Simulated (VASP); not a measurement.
Output of a VASP run:

File OSZICAR:
```
       N       E                     dE             d eps       ncg     rms          rms(c)
DAV:   1     0.386042691924E+03    0.38604E+03   -0.28594E+04  1320   0.161E+03
DAV:   2     0.756425048739E+00   -0.38529E+03   -0.37384E+03  1486   0.355E+02
DAV:   3    -0.227035472829E+02   -0.23460E+02   -0.23211E+02  1535   0.841E+01
DAV:   4    -0.230352490275E+02   -0.33170E+00   -0.33118E+00  1408   0.109E+01
DAV:   5    -0.230386426010E+02   -0.33936E-02   -0.33900E-02  1521   0.107E+00    0.182E+01
DAV:   6    -0.193757289867E+02    0.36629E+01   -0.26072E+01  1662   0.347E+01    0.109E+01
DAV:   7    -0.189975386864E+02    0.37819E+00   -0.26035E+00  1473   0.127E+01    0.748E+00
DAV:   8    -0.190865880434E+02   -0.89049E-01   -0.14352E+00  1408   0.669E+00    0.339E+00
DAV:   9    -0.189876083409E+02    0.98980E-01   -0.29673E-01  1500   0.330E+00    0.778E-01
DAV:  10    -0.189859668273E+02    0.16415E-02   -0.26549E-02  1383   0.910E-01    0.250E-01
DAV:  11    -0.189858725676E+02    0.94260E-04   -0.12152E-03  1547   0.198E-01    0.102E-01
DAV:  12    -0.189859791887E+02   -0.10662E-03   -0.20777E-04  1364   0.923E-02    0.160E-02
DAV:  13    -0.189859825190E+02   -0.33303E-05   -0.95879E-06  1699   0.245E-02    0.128E-02
DAV:  14    -0.189859854696E+02   -0.29506E-05   -0.10615E-05  1371   0.185E-02    0.373E-03
DAV:  15    -0.189859855383E+02   -0.68767E-07   -0.16588E-06  1553   0.670E-03    0.234E-03
DAV:  16    -0.189859856349E+02   -0.96557E-07   -0.47126E-07  1232   0.429E-03
   1 F= -.18985986E+02 E0= -.18985986E+02  d E =0.000000E+00
```

File OUTCAR:
```
------------------------ aborting loop because EDIFF is reached ----------------------------------------
  FORCE on cell =-STRESS in cart. coord.  units (eV):
  Direction    XX          YY          ZZ          XY          YZ          ZX
  --------------------------------------------------------------------------------------
  Total        0.0177745      0.0177745      0.0177745      0.0000000      0.0000000      0.0000000
  in kB        0.2426478      0.2426478      0.2426478      0.0000000      0.0000000      0.0000000
  external PRESSURE =       0.2426478 kB  Pullay stress =       0.0000000 kB
  volume of cell :      117.36
      direct lattice vectors                 reciprocal lattice vectors
     4.896027903  0.000000000  0.000000000     0.204247202  0.000000000  0.000000000
     0.000000000  4.896027903  0.000000000     0.000000000  0.204247202  0.000000000
     0.000000000  0.000000000  4.896027903     0.000000000  0.000000000  0.204247202
  FREE ENERGIE OF THE ION-ELECTRON SYSTEM (eV)
  ---------------------------------------------------
  free  energy   TOTEN  =       -18.9859856349 eV

  energy  without entropy=      -18.9859856349  energy(sigma->0) =      -18.98598563

 total charge

# of ion       s       p       d       tot
------------------------------------------
    1        0.362   0.196   9.211   9.768
    2        0.362   0.196   9.211   9.768
    3        0.362   0.196   9.211   9.768
    4        0.362   0.196   9.211   9.768
    5        1.555   3.364   0.000   4.919
    6        1.555   3.364   0.000   4.919
--------------------------------------------------
tot          4.556   7.510  36.845  48.911

 Electric field gradients after diagonalization (V/A^2)
 (convention: |V_zz| > |V_xx| > |V_yy|)
----------------------------------------------------------------------
 ion       V_xx      V_yy      V_zz     asymmetry (V_yy - V_xx)/ V_zz
----------------------------------------------------------------------
   1      73.285    73.285  -146.570       0.000
   2      73.285    73.285  -146.570       0.000
   3      73.285    73.285  -146.570       0.000
   4      73.285    73.285  -146.570       0.000
   5       0.000     0.000     0.000      -0.265
   6       0.000     0.000     0.000      -0.409
```
(Selected blocks of OUTCAR.)

### POSCAR
```
Ag2O
1
    4.8960279026     0.0000000000     0.0000000000
    0.0000000000     4.8960279026     0.0000000000
    0.0000000000     0.0000000000     4.8960279026
Ag O
4 2
Direct
  0.7500000000   0.2500000000   0.7500000000
  0.2500000000   0.7500000000   0.7500000000
  0.7500000000   0.7500000000   0.2500000000
  0.2500000000   0.2500000000   0.2500000000
  0.0000000000   0.0000000000   0.0000000000
  0.5000000000   0.5000000000   0.5000000000
```

**Question.** Reconstruct the remaining input files.

**Answer.** Several could match; the one computed here: the input of the run itself, RPBE GGA, plane waves, VASP's PBE PAW potentials (set 64).

**INCAR**
```
! general
SYSTEM   =  Ag2O
PREC     =  Accurate
ENCUT    =  520   ! plane-wave cut-off (eV)
LREAL    =  .False.   ! projection in real space or not
LASPH    =  .True.

! electronic loop
EDIFF    =  1E-7
NELM     =  100
ALGO     =  Normal
LMAXMIX  =  4   ! l cut-off of mixed one-centre charges

! smearing
ISMEAR   =  -5   ! tetrahedra, Bloechl

! functional
GGA      =  RP

! ions
ISIF     =  2

! output
LWAVE    =  .False.
LCHARG   =  .True.
LORBIT   =  11
NEDOS    =  601   ! DOS grid

! other
LEFG     =  .True.
```

KPOINTS:
```
kpoints
0
gamma
7 7 7
```

POTCAR, in this order: Ag O (PBE.64 set). Program: vasp_std.

For a metal the tetrahedron method with Blöchl corrections gives inexact stress and forces.

The compound is Ag2O in the cuprite structure. It was relaxed first, which changed the volume by +11 %.
